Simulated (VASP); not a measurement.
Input:

```yaml
crystal:
  lattice:
    - [0.00000, 2.81873, 2.81873]
    - [2.81873, 0.00000, 2.81873]
    - [2.81873, 2.81873, 0.00000]
  atoms:
    - { symbol: Al, position: [0.00000, 0.00000, 0.00000] }
    - { symbol: As, position: [0.75000, 0.75000, 0.75000] }
```

These are LDA (Ceperley-Alder, Perdew-Zunger), VASP's LDA PAW potentials (set 64) (plane waves; VASP) values and carry that method's errors. Settings: 400 eV cut-off, 15×15×15 Γ-centred mesh, Gaussian smearing of 0.010 eV, potentials Al As.

Task: Give the direction-averaged independent-particle dielectric function (no local fields, no excitons; a broadening of 0.1 eV leaves a tail below the gap, and fine structure carries the noise of the k-mesh).

Result: 
```
ħω (eV)     ε₁     ε₂
-------  -----  -----
0.00     10.20   0.00
0.30     10.25   0.03
0.60     10.40   0.07
1.00     10.77   0.12
1.30     11.23   0.18
1.70     12.20   0.33
2.00     13.15   0.83
2.40     15.56   1.91
2.70     18.06   2.83
3.00     18.34   7.81
3.40     17.46  10.96
3.70     20.43  15.60
4.10      9.52  27.51
4.40      2.79  25.67
4.80     -7.64  11.95
5.10     -2.33  11.94
5.40     -3.68  13.28
5.80     -4.85  10.03
6.10     -7.38   7.52
6.50     -5.21   5.47
6.80     -4.54   5.04
7.20     -3.90   3.88
7.50     -4.51   3.76
7.90     -3.49   2.75
```
ε₂ peaks at 4.5 eV (height 28.6); ε₁(0) averages 10.20, so the electronic refractive index below the gap tends to √10.20 = 3.19.

The structure comes from a computed database's AlAs entry (F-43m); how it stands against other phases isn't given here. It was relaxed first.
